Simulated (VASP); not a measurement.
# SnS2: G0W0 gap of a sheet against vacuum, part 5 of 5

How does the G0W0 gap of a single sheet of SnS2 depend on the vacuum between its repeats?

VASP 6.6.1, plane waves and PAW; the level of theory is named at each step.

So far, quasiparticle gap on the mesh (eV): step 5 (G0W0, box 11 Å, bands in the sums 248) 2.68; step 8 (G0W0, box 12.5 Å, bands in the sums 280, height 12.5) 2.72; step 11 (G0W0, box 14 Å, bands in the sums 312, height 14) 2.76.

### 14. G0W0, box 18 Å, bands in the sums 400, height 18

This step: G0W0 on PBE; plane waves and PAW (Sn_d_GW, S_GW) (VASP 6.6.1).

INCAR

```
SYSTEM = SnS2
PREC = Accurate
ENCUT = 300
ISMEAR = 0
SIGMA = 0.01
LREAL = .FALSE.
GGA = PE
NBANDS = 400
ALGO = EVGW0
NELMGW = 1
ENCUTGW = 90
NOMEGA = 48
PRECFOCK = Fast
NBANDSGW = 24
LWAVE = .FALSE.
LCHARG = .FALSE.
```

POSCAR

```
SnS2
1.0
    3.6225534800      0.0000000000      0.0000000000
   -1.8112767400      3.1372233402      0.0000000000
    0.0000000000      0.0000000000     18.0000000000
Sn S
1 2
Direct
    0.0000000000      0.0000000000      0.5000000000
    0.3333333333      0.6666666667      0.5836021016
    0.6666666667      0.3333333333      0.4163978984
```

KPOINTS

```
Automatic mesh
0
Gamma
9 9 1
0 0 0
```

The projector-augmented-wave data sets are Sn_d_GW and S_GW (PBE family, release 64).

The run is started by

```sh
$ mpirun -np 8 vasp_std
```

Log:

```text
[banner, memory and clock lines left out]
running    8 mpi-ranks, on    1 nodes
[...]
[... a notice as in an earlier step ...]

 [... a notice as in an earlier step ...]

 LDA part: xc-table for (Slater+PW92), standard interpolation
 found WAVECAR, reading the header
 POSCAR, INCAR and KPOINTS ok, starting setup
[...]
reading WAVECAR
 the WAVECAR file was read successfully
 initial charge from wavefunction
 available memory per node:     98.94 GB, setting MAXMEM to    101310

 The Fermi energy was updated, please check that it is located mid-gap
 values below the HOMO (VB) or above the LUMO (CB) will cause erroneous energies
 E-fermi :  -2.4467

 calculate exact exchange contribution
 the WAVEDER file was read successfully
energies w=
    0.000    0.000    0.714    0.000    1.425    0.000    2.131    0.000
    2.829    0.000    3.518    0.000    4.195    0.000    4.862    0.000
    5.516    0.000    6.158    0.000    6.789    0.000    7.409    0.000
[...]
total number of BLAS operations      16738.19 Gflops
NQ=   8    0.3333    0.1111    0.0000,
|.........|.........|.........|.........|.........|.........|.........|.........
 performed      15905000 updates of chi_q(r,r)
 total number of BLAS operations      19802.49 Gflops
NQ=   9    0.4444    0.1111    0.0000,
|.........|.........|.........|.........|.........|.........|.........|.........
 performed      17929000 updates of chi_q(r,r)
 total number of BLAS operations      22342.44 Gflops
NQ=  10    0.2222    0.2222    0.0000,
|.........|.........|.........|.........|.........|.........|.........|.........
 performed      19953000 updates of chi_q(r,r)
 total number of BLAS operations      24921.01 Gflops
NQ=  11    0.3333    0.2222    0.0000,
|.........|.........|.........|.........|.........|.........|.........|.........
 performed      22323000 updates of chi_q(r,r)
 total number of BLAS operations      27894.52 Gflops
NQ=  12    0.3333    0.3333    0.0000,
|.........|.........|.........|.........|.........|.........|.........|.........
 performed      23579000 updates of chi_q(r,r)
 total number of BLAS operations      29494.97 Gflops
 resolving degeneracies of screened two electron integrals

 calculate QP shifts <psi_nk| G(iteration)W_0 |psi_nk>: iteration 1
 entering main loop
```

Run time: 11 min. Hardware: 8 MPI ranks of AMD EPYC 7R43, shared host; peak memory 4.2 GiB.

Parts of OUTCAR (step 14):

```text
 QP shifts <psi_nk| G(iteration)W_0 |psi_nk>: iteration 1
 for sc-GW calculations column KS-energies equals QP-energies in previous step
 and V_xc(KS)=  KS-energies - (<T + V_ion + V_H > + <T+V_H+V_ion>^1  + <V_x>^1)
 k-point   1 :       0.0000    0.0000    0.0000
  band No.  KS-energies  QP-energies   sigma(KS)   V_xc(KS)     V^pw_x(r,r')   Z            occupation Imag(sigma)
    ...
     10      -3.6834      -4.3164     -14.1671     -13.3086     -15.8516       0.7373       2.0000       0.0983
     11      -3.6834      -4.3164     -14.1671     -13.3086     -15.8516       0.7373       2.0000       0.0983
     12      -3.3014      -3.8823     -14.2501     -13.4588     -15.7564       0.7341       2.0000       0.0876
     13      -3.3014      -3.8823     -14.2501     -13.4588     -15.7564       0.7341       2.0000       0.0876
     14      -0.7237      -0.0218     -10.9987     -11.9015      -8.0973       0.7775       0.0000      -0.0582
     15       0.7094       1.3331      -9.6841     -10.4770      -6.1113       0.7866       0.0000      -0.0827
     16       2.2943       3.1002     -10.3293     -11.3753      -6.2942       0.7705       0.0000      -0.1401
     17       2.2943       3.1002     -10.3293     -11.3753      -6.2942       0.7705       0.0000      -0.1401
    ...

[... 1 part as in an earlier step ...]

[... 2 further parts left out ...]
[key lines of the parts left out:]
E-fermi :  -2.4467
```

The gap is now 2.834 eV, +156 meV against the lowest cell. Of the change against the lowest cell, +0 meV is already in the starting gap. The sheet keeps a typed, unrelaxed lattice constant, and the Coulomb interaction between its repeats isn't cut. Spin-orbit coupling is left out.

### 15. Ground state with more vacuum, box 23 Å, height 23

This step: PBE; plane waves and PAW (Sn_d_GW, S_GW) (VASP 6.6.1).

The cell is made 23 Å high around the same sheet, and the chain is run again; the band count grows with the volume, so that the sums reach the same energy.

INCAR

```
SYSTEM = SnS2
PREC = Accurate
ENCUT = 300
EDIFF = 1E-08
NELM = 100
ISMEAR = 0
SIGMA = 0.01
LREAL = .FALSE.
ALGO = Normal
GGA = PE
NBANDS = 19
LORBIT = 11
LWAVE = .TRUE.
LCHARG = .FALSE.
KPAR = 8
```

POSCAR

```
SnS2
1.0
    3.6225534800      0.0000000000      0.0000000000
   -1.8112767400      3.1372233402      0.0000000000
    0.0000000000      0.0000000000     23.0000000000
Sn S
1 2
Direct
    0.0000000000      0.0000000000      0.5000000000
    0.3333333333      0.6666666667      0.5654277317
    0.6666666667      0.3333333333      0.4345722683
```

KPOINTS is that of step 14.

The run is started by

```sh
$ mpirun -np 8 vasp_std
```

Log:

```text
[... set-up lines as in an earlier step ...]
 entering main loop
       N       E                     dE             d eps       ncg     rms          rms(c)
DAV:   1     0.233294086936E+03    0.23329E+03   -0.79435E+03   544   0.199E+03
DAV:   2     0.311017667658E+02   -0.20219E+03   -0.19639E+03   744   0.493E+02
DAV:   3    -0.803552083003E+01   -0.39137E+02   -0.38954E+02   672   0.172E+02
DAV:   4    -0.133460184578E+02   -0.53105E+01   -0.53075E+01   800   0.492E+01
[...]
DAV:  22    -0.131453528691E+02   -0.49135E-07   -0.51708E-10   520   0.396E-04    0.212E-05
DAV:  23    -0.131453529025E+02   -0.33409E-07   -0.73370E-10   503   0.587E-04    0.177E-05
DAV:  24    -0.131453529093E+02   -0.68812E-08   -0.29395E-10   458   0.554E-04
   1 F= -.13145353E+02 E0= -.13145353E+02  d E =-.120485E-12
 writing wavefunctions
```

The job ended after 14 s (8 MPI ranks; peak memory 1.8 GiB).

Parts of OUTCAR (step 15):

```text
  Total        1.1749539      1.1749539     -0.2617670      0.0000000      0.0000000     -0.0000000
  in kB        7.2018375      7.2018375     -1.6044914      0.0000000      0.0000000     -0.0000000
  external PRESSURE =       4.2663945 kB  Pullay stress =       0.0000000 kB

 POSITION                                       TOTAL-FORCE (eV/Angst)
 -----------------------------------------------------------------------------------
      0.00000      0.00000     11.50000        -0.000000     -0.000000      0.000000
     -0.00000      2.09148     13.00484        -0.000000      0.000000      0.011953
      1.81128      1.04574      9.99516         0.000000     -0.000000     -0.011953
 -----------------------------------------------------------------------------------
    total drift:                               -0.000000     -0.000000      0.000000

  FREE ENERGIE OF THE ION-ELECTRON SYSTEM (eV)
  ---------------------------------------------------
  free  energy   TOTEN  =       -13.1453529093 eV

  energy  without entropy=      -13.1453529093  energy(sigma->0) =      -13.14535291

[... 1 part as in an earlier step ...]

[... 2 further parts left out ...]
[key lines of the parts left out:]
E-fermi :  -3.9314
```

### 16. Empty bands, box 23 Å, height 23

The empty bands are made again, for the run that follows.

INCAR

```
SYSTEM = SnS2
PREC = Accurate
ENCUT = 300
ISMEAR = 0
SIGMA = 0.01
LREAL = .FALSE.
GGA = PE
NBANDS = 512
ALGO = Exact
NELM = 1
LWAVE = .TRUE.
LCHARG = .FALSE.
LOPTICS = .TRUE.
NEDOS = 1000
CSHIFT = 0.1
```

POSCAR is that of step 15.

KPOINTS is that of step 15.

The run is started by

```sh
$ mpirun -np 8 vasp_std
```

Log:

```text
[banner, memory and clock lines left out]
running    8 mpi-ranks, on    1 nodes
[...]
[... a notice as in an earlier step ...]

 LDA part: xc-table for (Slater+PW92), standard interpolation
 found WAVECAR, reading the header
  number of bands has changed, file:    19 present:   512
  trying to continue reading WAVECAR, but it might fail
 POSCAR, INCAR and KPOINTS ok, starting setup
[...]
reading WAVECAR
 random initialization beyond band           19
 the WAVECAR file was read successfully
 initial charge from wavefunction
 entering main loop
       N       E                     dE             d eps       ncg     rms          rms(c)
DIA:   1    -0.131453529193E+02   -0.13145E+02    0.00000E+00     0   0.000E+00
   1 F= -.13145353E+02 E0= -.13145353E+02  d E =-.102326E-78
 writing wavefunctions
 optical routines
 imaginary and real dielectric function
 recalculating local potential from charge density
 direction            1
 direction            2
 direction            3
```

Elapsed: 2.5 min, on 8 MPI ranks; peak memory 4 GiB.

From OUTCAR (step 16):

```text
  Total        1.1746500      1.1746500     -0.2621002      0.0000000      0.0000000     -0.0000000
  in kB        7.1999747      7.1999747     -1.6065335      0.0000000      0.0000000     -0.0000000
  external PRESSURE =       4.2644720 kB  Pullay stress =       0.0000000 kB

 POSITION                                       TOTAL-FORCE (eV/Angst)
 -----------------------------------------------------------------------------------
      0.00000      0.00000     11.50000        -0.000000      0.000000      0.000000
     -0.00000      2.09148     13.00484         0.000000      0.000000      0.011951
      1.81128      1.04574      9.99516        -0.000000     -0.000000     -0.011951
 -----------------------------------------------------------------------------------
    total drift:                               -0.000000     -0.000000      0.000000

  FREE ENERGIE OF THE ION-ELECTRON SYSTEM (eV)
  ---------------------------------------------------
  free  energy   TOTEN  =       -13.1453529193 eV

  energy  without entropy=      -13.1453529193  energy(sigma->0) =      -13.14535292

[... 1 part as in an earlier step ...]

[... 2 further parts left out ...]
[key lines of the parts left out:]
E-fermi :  -3.8463
```

WAVECAR now holds 512 bands for 26 electrons.

### 17. G0W0, box 23 Å, bands in the sums 512, height 23

This step: G0W0 on PBE; plane waves and PAW (Sn_d_GW, S_GW) (VASP 6.6.1).

INCAR

```
SYSTEM = SnS2
PREC = Accurate
ENCUT = 300
ISMEAR = 0
SIGMA = 0.01
LREAL = .FALSE.
GGA = PE
NBANDS = 512
ALGO = EVGW0
NELMGW = 1
ENCUTGW = 90
NOMEGA = 48
PRECFOCK = Fast
NBANDSGW = 24
LWAVE = .FALSE.
LCHARG = .FALSE.
```

POSCAR is that of step 16.

KPOINTS is that of step 16.

The run is started by

```sh
$ mpirun -np 8 vasp_std
```

Log:

```text
[banner, memory and clock lines left out]
running    8 mpi-ranks, on    1 nodes
[...]
[... a notice as in an earlier step ...]

 [... a notice as in an earlier step ...]

 LDA part: xc-table for (Slater+PW92), standard interpolation
 found WAVECAR, reading the header
 POSCAR, INCAR and KPOINTS ok, starting setup
[...]
reading WAVECAR
 the WAVECAR file was read successfully
 initial charge from wavefunction
 available memory per node:     98.90 GB, setting MAXMEM to    101276

 The Fermi energy was updated, please check that it is located mid-gap
 values below the HOMO (VB) or above the LUMO (CB) will cause erroneous energies
 E-fermi :  -3.1912

 calculate exact exchange contribution
 the WAVEDER file was read successfully
energies w=
    0.000    0.000    0.715    0.000    1.427    0.000    2.133    0.000
    2.832    0.000    3.521    0.000    4.200    0.000    4.866    0.000
    5.521    0.000    6.164    0.000    6.795    0.000    7.416    0.000
[...]
total number of BLAS operations      35406.77 Gflops
NQ=   8    0.3333    0.1111    0.0000,
|.........|.........|.........|.........|.........|.........|.........|.........
 performed      20422000 updates of chi_q(r,r)
 total number of BLAS operations      41735.63 Gflops
NQ=   9    0.4444    0.1111    0.0000,
|.........|.........|.........|.........|.........|.........|.........|.........
 performed      23021000 updates of chi_q(r,r)
 total number of BLAS operations      47229.18 Gflops
NQ=  10    0.2222    0.2222    0.0000,
|.........|.........|.........|.........|.........|.........|.........|.........
 performed      25620000 updates of chi_q(r,r)
 total number of BLAS operations      52532.03 Gflops
NQ=  11    0.3333    0.2222    0.0000,
|.........|.........|.........|.........|.........|.........|.........|.........
 performed      28661000 updates of chi_q(r,r)
 total number of BLAS operations      58960.55 Gflops
NQ=  12    0.3333    0.3333    0.0000,
|.........|.........|.........|.........|.........|.........|.........|.........
 performed      30277000 updates of chi_q(r,r)
 total number of BLAS operations      62283.97 Gflops
 resolving degeneracies of screened two electron integrals

 calculate QP shifts <psi_nk| G(iteration)W_0 |psi_nk>: iteration 1
 entering main loop
```

It took 16 min on 8 MPI ranks; peak memory 6.2 GiB.

From OUTCAR (step 17):

```text
 QP shifts <psi_nk| G(iteration)W_0 |psi_nk>: iteration 1
 for sc-GW calculations column KS-energies equals QP-energies in previous step
 and V_xc(KS)=  KS-energies - (<T + V_ion + V_H > + <T+V_H+V_ion>^1  + <V_x>^1)
 k-point   1 :       0.0000    0.0000    0.0000
  band No.  KS-energies  QP-energies   sigma(KS)   V_xc(KS)     V^pw_x(r,r')   Z            occupation Imag(sigma)
    ...
     10      -4.4277      -5.1034     -14.2242     -13.3086     -15.8584       0.7380       2.0000       0.0990
     11      -4.4277      -5.1034     -14.2242     -13.3086     -15.8584       0.7380       2.0000       0.0990
     12      -4.0458      -4.6687     -14.3065     -13.4589     -15.7624       0.7349       2.0000       0.0882
     13      -4.0458      -4.6687     -14.3065     -13.4589     -15.7624       0.7349       2.0000       0.0882
     14      -1.4680      -0.7294     -10.9525     -11.9016      -8.0904       0.7781       0.0000      -0.0564
     15      -0.0349       0.6264      -9.6369     -10.4770      -6.1018       0.7873       0.0000      -0.0811
     16       1.5498       2.3895     -10.2866     -11.3754      -6.2936       0.7712       0.0000      -0.1380
     17       1.5498       2.3895     -10.2866     -11.3754      -6.2936       0.7712       0.0000      -0.1380
    ...

[... 1 part as in an earlier step ...]

[... 2 further parts left out ...]
[key lines of the parts left out:]
E-fermi :  -3.1912
```

The gap is now 2.913 eV, +234 meV against the lowest cell. Of the change against the lowest cell, +0 meV is already in the starting gap. The sheet keeps a typed, unrelaxed lattice constant, and the Coulomb interaction between its repeats isn't cut. Spin-orbit coupling is left out.

### 18. Summary

This step: GW series: G0W0 on PBE; plane waves and PAW (VASP 6.6.1).

Derived from the runs above.

Gaps by cell height:

| cell height (Å) | bands | Kohn-Sham gap at PBE (eV) | quasiparticle gap (eV) | direct quasiparticle gap (eV) | cost (core minutes) |
| --- | --- | --- | --- | --- | --- |
| 11 | 248 | 1.574 | 2.679 | 3.018 | 45.88 |
| 12.5 | 280 | 1.574 | 2.724 | 3.062 | 59.08 |
| 14 | 312 | 1.574 | 2.757 | 3.095 | 67.21 |
| 18 | 400 | 1.574 | 2.834 | 3.172 | 100.2 |
| 23 | 512 | 1.574 | 2.913 | 3.251 | 150.6 |

### 19. Outcome

```yaml
g0w0_on_pbe_248_bands_encutgw_90_ev_nomega_48_mesh_9x9x1: 1.574 → 2.679 eV
```

What this shows: G0W0 gives a quasiparticle gap of 2.679 eV on the mesh in the lowest cell, 1.10 eV over the PBE gap on the same mesh. On mesh and path the starting valence top lies at (0.111, 0) and the conduction bottom at (0.5, 0), so the starting gap is indirect. The GW mesh misses an edge: at the starting level the gap along the path is 0.06 eV smaller, and with that offset the quasiparticle gap would be about 2.62 eV. From a height of 11 to 23 Å the starting gap changes by +0 meV and the G0W0 gap by +234 meV: the repeated sheets screen one another through the long-range Coulomb interaction, which isn't cut here. A line against one over the height, fitted to all points, misses them by up to 10 meV and gives 3.11 eV at infinite height. Fitted without the tallest cell, the line predicts 2.885 eV for it, against 2.913 eV computed. The in-plane mesh is fixed, and for a sheet its error grows with the height, so the extrapolated value isn't the converged gap of the free sheet. Bands, response cutoff and mesh weren't tested for convergence. In Sn_d_GW the d shell is in the valence without all the semicore s and p states of the same shell; those stay frozen in the core, and how far that moves the GW gap wasn't tested here. Spin-orbit coupling is left out; with Sn in the cell it can split or shift band edges, by an amount that depends on which atoms form them and isn't tested here. The in-plane lattice constant was typed and not relaxed; the sheet is compressed, by 1.7 N/m, and the gaps belong to that strained sheet. Not tabulated here, as repeats of values shown or as unfit to read for their mesh, reference level or band range: pressures of a box with vacuum or a charge (ground state, ground state with more vacuum, relaxation); gaps (empty bands, relaxation); eps2 curves (empty bands); eps1 curves and static values (empty bands).

[Lines on the potential files, build, host, timing and source positions are cut from VASP's logs without a mark.]

[Logs are printed without paths, hosts, clocks, repeated set-up lines and the standing remarks that a program may print on its own settings, such as how far it seeks lower states.]

[Hosts, paths, dates, database ids (printed as entryN), source tags and the programs' standing remarks are cut or masked in the printed files.]

[Pressures printed for these runs are not shown converged in the cutoff: they can be off by several GPa and have the wrong sign.]

[In band tables of VASP the shares of atoms and orbitals are scaled to a sum of 1 inside the atoms' spheres.]
